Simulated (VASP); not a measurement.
All values below come from LDA (Ceperley-Alder, Perdew-Zunger), VASP's LDA PAW potentials (set 64) (plane waves; VASP).

The input files of a VASP run:

POSCAR:
```
NaCl
1
    0.0000000000     2.5586121379     2.5586121379
    2.5586121379     0.0000000000     2.5586121379
    2.5586121379     2.5586121379     0.0000000000
Na Cl
1 1
Direct
  0.0000000000   0.0000000000   0.0000000000
  0.5000000000   0.5000000000   0.5000000000
```

File KPOINTS:
```
Regular mesh
0
gamma
  9 9 9
```

**INCAR**
```
ENCUT = 500   # plane-wave cut-off (eV)
NELM = 100
ISIF = 3   # ions, shape and volume
IBRION = 2   # conjugate gradients
LWAVE = .FALSE.
LASPH = .TRUE.
NSW = 40
SIGMA = 0.05
PREC = Accurate
EDIFFG = -0.02   # ionic stop
LREAL = .FALSE.   # projection in real space or not
ALGO = Normal   # blocked Davidson
ISMEAR = 0   # Gaussian
EDIFF = 1E-6   # SCF stop (eV)
PSTRESS = 100   # kbar
LCHARG = .FALSE.
SYSTEM = NaCl
```

POTCAR, in this order: Na_pv Cl (LDA.64 set). Program: vasp_std.

### Question
Estimate the energy per atom (σ→0) and the band gap (on the k-mesh).

### Answer

energy per atom (σ→0): -3.598 eV/atom
band gap (on the k-mesh): 6.08 eV

OSZICAR:
```
...
DAV:   5    -0.738091532132E+01   -0.21683E-02   -0.21682E-02   942   0.151E+00    0.240E+00
DAV:   6    -0.721915747968E+01    0.16176E+00   -0.27552E-01   969   0.466E+00    0.182E+00
DAV:   7    -0.719708297380E+01    0.22075E-01   -0.63648E-02   936   0.211E+00    0.108E+00
DAV:   8    -0.719545520427E+01    0.16278E-02   -0.34896E-03   890   0.765E-01    0.170E-01
DAV:   9    -0.719541731317E+01    0.37891E-04   -0.12232E-04   903   0.154E-01    0.553E-02
DAV:  10    -0.719542116448E+01   -0.38513E-05   -0.26339E-05   955   0.105E-01    0.732E-03
DAV:  11    -0.719542112875E+01    0.35729E-07   -0.44488E-06   872   0.371E-02
   1 F= -.51045234E+01 E0= -.51045234E+01  d E =-.510452E+01
```

The compound is NaCl in the rock salt structure. It was relaxed first under an external pressure of 10 GPa. With PSTRESS set, F and E0 in the last line of OSZICAR include the pressure–volume term; the energy per atom above doesn't.
